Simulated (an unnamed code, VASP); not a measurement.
**HfS2 (2H HfS2 monolayer) in two plane-wave programs**

Wanted: the spread between two codes on one cell, functional and k mesh. Of the first pair: The structure shown is the start of the unnamed-code relaxation below; VASP solves that cell, so the two are compared at the walk's first step.

Calculated with the unnamed code; plane waves, with VASP 6.6.1 beside it; PBE.

## 1. Starting point

The cell holds 3 atoms: 1 Hf and 2 S. Cell: a = 3.567 Å, b = 3.567 Å, c = 16.630 Å, α = 90.0°, β = 90.0°, γ = 120.0°. As first built, before any earlier steps moved the atoms or strained the cell (in the runner's words): own sheet built from covalent radii; start for a relaxation. Vacuum lies along c.

## 2. The unnamed code: relaxation, PBE

The unnamed code runs on its default PAW (the set named soft_2) files.

The two programs are compared at the cell with which this relaxation starts, whose forces are those of its first step.

input.yaml reads:

```yaml
crystal:
  lattice:
    - [3.5672, 0.0, 0.0]
    - [-1.7836, 3.089286, 0.0]
    - [0.0, 0.0, 16.63]
  atoms:
    - { symbol: Hf, position: [0.0, 0.0, 0.5] }
    - { symbol: S, position: [0.33333333, 0.66666667, 0.60903524] }
    - { symbol: S, position: [0.33333333, 0.66666667, 0.39096476] }
kpoints:
  mp_grid: { grid: [6, 6, 1] }
scf:
  occupations: { method: fermi_dirac, width: 0.05 }
  max_iter: 100
hamiltonian:
  xc: pbe
relax:
  adjacent_minimum: "off"
  f_tol: 0.05
  max_steps: 40
  cell: { fix: [c, alpha, beta] }
```

The run is started by

```
> dft run input.yaml --threads 4 --pin off --max-ram 10240MiB --backend cpu --events-out ev --progress --plain --runs-dir out
```

Numbers of over 12 decimals in the logs are rounded to 6 here.

What it wrote:

```text
Engine: dft, x86_64-unknown-linux-gnu
Pseudopotentials: kind: paw
Pseudopotential: Hf, paw, valence charge 26, recommended cutoff 420 eV (normal), Hf.paw
Pseudopotential: S, paw, valence charge 6, recommended cutoff 420 eV (normal), S.paw
Functional definition: PBE
  parameter kappa = 0.804
  parameter beta = 0.066725
  exchange = pbe_x(kappa = kappa, mu = beta*pi^2/3)
  correlation = pbe_c(beta = beta)
Crystal: 3 atoms, lattice volume = 183.264 Å³
Basis set: ecut = 420 eV, 3493 PW (Γ), exchange–correlation on 48×48×240 points (8 copies of the dense FFT grid, shifted against one another)
Bands: 23, of which v1, the nominal top of the filled ones, is band 19 counted from 1 (18 counted from 0)
Symmetry: 12 space group operations
Space group: P-6m2 (ITA 187), of the structure as read, at distance tolerance 5.7e-5 Å
k-points: 7 of 36 (time reversal used)
Non-local potential: Hf, projectors of the file, l = 0: 3, l = 1: 2, l = 2: 2, l = 3: 3
Non-local potential: S, projectors of the file, l = 0: 2, l = 1: 2, l = 2: 2
PAW form: soft (Blöchl's): semilocal exchange-correlation on the pseudo side does not see the compensation charge
PAW one-centre angular grid: Hf, 590 points (default); XC on 64 Gauss nodes
PAW one-centre angular grid: S, 110 points (default); XC on 64 Gauss nodes
Initial density: superposition of atomic densities (neutral atoms: chi_scale 0, normalization atom), corrected by the library's trained network
Initial wavefunctions: pseudopotential atomic-orbital guess
Functional: x = pbe(κ = 0.804, μ = 0.219515), c = pbe(β = 0.066725)
SCF iter   1: F=—  HF=-17528.720246 eV  |F-HF|=—  |Δ(HF+E_count)|=         —  Δρ=2.45e-3  dr2=9.02e-3  ethr=1.77e-3  ⟨swp⟩=7.1  Hψ=768  notcnv=0
preconditioner: auto → Resta (q_TF=auto, 2.099 Å⁻¹)  ε∞=2.8  [insulator: Δε(μ)=0.715 eV  Ē_g=11.196 eV  σ=0.050 eV  W_gap=1.00  n_scr=28 (ndim 8)  ℏωp=15.0 eV  f_vac=0.595  D(μ)=0.01/eV (n_scr^D=0)  ε∞_Penn≈2.8  vacuum switching on, ρ_ref=9.1e-3 e/Å³]
SCF iter   2: F=—  HF=-17528.722703 eV  |F-HF|=—  |Δ(HF+E_count)|=   2.46e-3  Δρ=1.39e-3  dr2=2.84e-3  ethr=2.37e-5  ⟨swp⟩=2.0  Hψ=328  notcnv=0
SCF iter   3: F=—  HF=-17528.725185 eV  |F-HF|=—  |Δ(HF+E_count)|=   2.48e-3  Δρ=7.83e-4  dr2=4.57e-3  ethr=7.47e-6  ⟨swp⟩=3.0  Hψ=305  notcnv=0
SCF iter   4: F=—  HF=-17528.724755 eV  |F-HF|=—  |Δ(HF+E_count)|=   4.31e-4  Δρ=1.51e-4  dr2=4.20e-5  ethr=7.47e-6  ⟨swp⟩=2.0  Hψ=202  notcnv=0
SCF iter   5: F=—  HF=-17528.724861 eV  |F-HF|=—  |Δ(HF+E_count)|=   1.06e-4  Δρ=3.61e-5  dr2=1.70e-6  ethr=1.10e-7  ⟨swp⟩=2.4  Hψ=287  notcnv=0
SCF iter   6: F=—  HF=-17528.724864 eV  |F-HF|=—  |Δ(HF+E_count)|=   2.94e-6  Δρ=1.54e-5  dr2=3.29e-7  ethr=4.48e-9  ⟨swp⟩=2.1  Hψ=295  notcnv=0
SCF iter   7: F=-17528.724864 eV  HF=-17528.724864 eV  |F-HF|=7.23e-8  |Δ(HF+E_count)|=   4.78e-7  Δρ=4.68e-6  dr2=2.44e-8  ethr=2.63e-10  ⟨swp⟩=5.0  Hψ=681  notcnv=0
SCF 1 converged in 7 iterations: F = -17528.724864 eV  dr2 = 2.44e-8
  greatest PAW one-centre occupation: 0.998 electrons in one spin orbital (limit 2), on the Hf atom at site 0 (counted from 0), in its partial waves of l = 0
relax step   1: F+E_penalty+E_count = -17528.72486427 eV  Δ(F+E_penalty+E_count) = +0.000e0 eV  max|allowed force component| = 3.000e0 eV/Å  Δτ_max = 0.0000 Å  P = -4.596 GPa  Ω = 183.264 Å³  fix = [c, alpha, beta]  reactions: c -9.512 GPa  (7 SCF iters, dr2 threshold 1.00e-7 eV, accepted)
[...]
relax step   2: F+E_penalty+E_count = -17529.51009277 eV  Δ(F+E_penalty+E_count) = -7.852e-1 eV  max|allowed force component| = 8.056e-1 eV/Å  Δτ_max = 0.1950 Å  P = -1.333 GPa  Ω = 182.284 Å³  energy of the carried Pulay correction = +4.030e-5 eV  fix = [c, alpha, beta]  reactions: c -2.293 GPa  (7 SCF iters, dr2 threshold 3.00e-7 eV, accepted)
[...]
relax step   3: F+E_penalty+E_count = -17529.55029678 eV  Δ(F+E_penalty+E_count) = -4.020e-2 eV  max|allowed force component| = 3.038e-1 eV/Å  Δτ_max = 0.0684 Å  P = +0.560 GPa  Ω = 179.930 Å³  energy of the carried Pulay correction = +1.380e-4 eV  fix = [c, alpha, beta]  reactions: c +0.837 GPa  (7 SCF iters, dr2 threshold 3.00e-7 eV, accepted)
[...]
relax step   4: F+E_penalty+E_count = -17529.55649275 eV  Δ(F+E_penalty+E_count) = -6.196e-3 eV  max|allowed force component| = 1.984e-2 eV/Å  Δτ_max = 0.0180 Å  P = -0.040 GPa  Ω = 180.918 Å³  energy of the carried Pulay correction = +9.683e-5 eV  fix = [c, alpha, beta]  reactions: c -0.056 GPa  (6 SCF iters, dr2 threshold 3.00e-7 eV, accepted)
[...]
relax step   5: F+E_penalty+E_count = -17529.55638716 eV  Δ(F+E_penalty+E_count) = +1.056e-4 eV  max|allowed force component| = 1.974e-2 eV/Å  Δτ_max = 0.0000 Å  P = -0.039 GPa  Ω = 180.918 Å³  fix = [c, alpha, beta]  reactions: c -0.055 GPa  stress off target by 3.07e-2 GPa on what of the cell is left free  SCF on the basis re-selected at this cell (its energy is not comparable with the rows above)  (6 SCF iters)
basis re-selected at this cell: Δ(F+E_penalty+E_count) = +1.056e-4 eV, ΔP = +0.001 GPa vs the last step (what re-selecting the basis moved, of the pressure what is left beyond the Pulay correction that the steps carried, after the strain that the cell walked since its last selection, with what the two solves' SCF thresholds leave and, on support functions, any second-order correction that the steps lacked; it is no m [...]
SCF converged after 6 iterations
Free energy (F): -17529.556387 eV
Harris-Foulkes:  -17529.556387 eV  (|F-HF|=3.64e-12)
Internal energy: -17529.556382 eV  (E = F + TS)
E sigma→0 (E₀):  -17529.556385 eV
Entropy (-TS):   -0.000005 eV (-0.002 meV/atom)
Fermi energy:    -0.593018 eV
--- Per-component energies (eV) ---
  E_band       = -577.735955
  E_kinetic    = 634.019733
  E_local      = -27022.040913  (includes V_loc(G=0)·N_el)
  E_nonlocal   = -1187.055334
  E_hartree    = 13010.990942
  E_xc         = -493.581615
  E_vxc        = -440.102765  (∫ρ·V_xc dr)
  E_paw        = -8127.217215  (= ΣΔE_a)
  E_vpaw       = 1415.461637  (= ΣTr[D̂ρ^β])
  E_aug_tail   = 0.000002  (compensation charges beyond the density's cutoff)
  E_ewald      = 5655.328017
  E_smearing   = -0.000005  (= −TS)
  E_closure    = -0.000000  (closes the sum)
  Σ components = -17529.556387   (vs F -17529.556387, Δ=0.00e0)
--- Forces (eV/Å), atoms counted from 1 ---
  atom   1  Hf    -0.00000000     0.00000000     0.00000000
  atom   2  S     -0.00000000     0.00000000    -0.01973803
  atom   3  S     -0.00000000     0.00000000     0.01973803
  max |Σ_I F_I| component: 1.85e-16 eV/Å
--- Stress (GPa, compression-positive) ---
       -0.030659       0.000000       0.000000
        0.000000      -0.030659       0.000000
        0.000000       0.000000      -0.054652
  P = ⅓ Tr σ = -0.0387 GPa (-0.387 kbar)
--- Relaxed structure (4 steps of the walk, 4 accepted, 1 SCFs on fresh bases) ---
  F+E_penalty+E_count = -17529.55638716 eV   max|allowed force component| = 1.974e-2 eV/Å   (the final SCF, on the basis selected at the relaxed cell)
  cell:  # Å, volume = 180.9176 Å³
    - [3.544288, 0.0, 0.0]
    - [-1.772144, 3.069443, 0.0]
    - [0.0, 0.0, 16.63]
  atoms:
    - { symbol: Hf, position: [3.7007434429898756e-17, 3.289549685743081e-17, 0.5] }
    - { symbol: S, position: [0.333333, 0.666667, 0.594276] }
    - { symbol: S, position: [0.333333, 0.666667, 0.405724] }
```

The job ended after 3.2 s (4 threads of Intel Xeon Platinum 8488C (Sapphire Rapids), shared host; peak memory 0.51 GiB).

The column dr2 measures how far the density is from self-consistency, as an energy; F and HF (Harris–Foulkes) agree once it is small.

## 3. VASP: single point, PBE, start cell, pair 1

The same cell, functional, mesh and smearing now go to VASP, with its own data sets.

Lines of VASP's logs that name or quote its potential files are left out.

INCAR reads:

```
SYSTEM = HfS2
PREC = Accurate
ENCUT = 400
EDIFF = 1E-06
NELM = 120
ISMEAR = -1
SIGMA = 0.05
LREAL = .FALSE.
ALGO = Normal
GGA = PE
NBANDS = 17
LASPH = .TRUE.
LORBIT = 11
LWAVE = .FALSE.
LCHARG = .FALSE.
ISIF = 2
GGA_COMPAT = .FALSE.
EFERMI = MIDGAP
```

POSCAR reads:

```
HfS2
1.0
    3.5672000000      0.0000000000      0.0000000000
   -1.7836000000      3.0892860000      0.0000000000
    0.0000000000      0.0000000000     16.6300000000
Hf S
1 2
Direct
    0.0000000000      0.0000000000      0.5000000000
    0.3333333333      0.6666666667      0.6090352375
    0.3333333333      0.6666666667      0.3909647625
```

KPOINTS reads:

```
Automatic mesh
0
Gamma
6 6 1
0 0 0
```

PAW data sets: Hf_pv and S (PBE family, release 64).

The run is started by

```
> mpirun -np 1 vasp_std
```

What it wrote:

```text
[banner, memory and clock lines left out]
running    1 mpi-ranks, on    1 nodes
 distrk:  each k-point on    1 cores,    1 groups
 distr:  one band on    1 cores,    1 groups

 POSCAR found type information on POSCAR HfS
 POSCAR found :  2 types and       3 ions
 LDA part: xc-table for (Slater+PW92), standard interpolation
 POSCAR, INCAR and KPOINTS ok, starting setup
 FFT: planning ... GRIDC
 FFT: planning ... GRID_SOFT
 FFT: planning ... GRID
 WAVECAR not read
 entering main loop
       N       E                     dE             d eps       ncg     rms          rms(c)
DAV:   1     0.812059210553E+02    0.81206E+02   -0.91112E+03   294   0.814E+02
DAV:   2    -0.153090006734E+02   -0.96515E+02   -0.95088E+02   322   0.172E+02
DAV:   3    -0.236214281005E+02   -0.83124E+01   -0.82830E+01   324   0.477E+01
DAV:   4    -0.237675817357E+02   -0.14615E+00   -0.14572E+00   340   0.725E+00
DAV:   5    -0.237718542618E+02   -0.42725E-02   -0.42701E-02   315   0.121E+00    0.331E+01
DAV:   6    -0.215706312563E+02    0.22012E+01   -0.92497E+00   278   0.124E+01    0.306E+01
DAV:   7    -0.214593521910E+02    0.11128E+00   -0.15870E+00   284   0.628E+00    0.108E+01
DAV:   8    -0.214218782017E+02    0.37474E-01   -0.55223E-01   286   0.324E+00    0.111E+00
DAV:   9    -0.214062125364E+02    0.15666E-01   -0.76022E-02   279   0.134E+00    0.110E+00
DAV:  10    -0.214059843829E+02    0.22815E-03   -0.11556E-02   304   0.564E-01    0.568E-01
DAV:  11    -0.214057163881E+02    0.26799E-03   -0.18038E-03   311   0.214E-01    0.128E-01
DAV:  12    -0.214056635291E+02    0.52859E-04   -0.21323E-04   314   0.702E-02    0.722E-02
DAV:  13    -0.214056588025E+02    0.47266E-05   -0.13432E-04   262   0.592E-02    0.161E-02
DAV:  14    -0.214057060032E+02   -0.47201E-04   -0.47769E-05   240   0.302E-02    0.334E-02
DAV:  15    -0.214057315185E+02   -0.25515E-04   -0.14482E-05   304   0.164E-02    0.958E-03
DAV:  16    -0.214057817240E+02   -0.50206E-04   -0.81628E-06   287   0.108E-02    0.435E-03
DAV:  17    -0.214058099522E+02   -0.28228E-04   -0.46192E-06   305   0.872E-03    0.720E-03
DAV:  18    -0.214058396945E+02   -0.29742E-04   -0.12035E-06   228   0.454E-03    0.464E-03
DAV:  19    -0.214058647511E+02   -0.25057E-04   -0.14991E-06   229   0.485E-03    0.495E-03
DAV:  20    -0.214058672957E+02   -0.25446E-05   -0.21211E-07   186   0.207E-03    0.241E-03
DAV:  21    -0.214058697793E+02   -0.24836E-05   -0.11800E-07   218   0.122E-03    0.726E-04
DAV:  22    -0.214058702470E+02   -0.46769E-06   -0.17116E-08   134   0.496E-04
   1 F= -.21405870E+02 E0= -.21405804E+02  d E =-.131756E-03
```

(Part 1 of 2 ends here.)

[Lines on the potential files, build, host, timing and source positions are cut from VASP's logs without a mark.]

[Logs are printed without paths, hosts, clocks, repeated set-up lines and the standing remarks that a program may print on its own settings, such as how far it seeks lower states.]

[Hosts, paths, dates, database ids (printed as entryN), source tags and the programs' standing remarks are cut or masked in the printed files.]

[VASP runs that did not converge can be left out without a line of their own.]
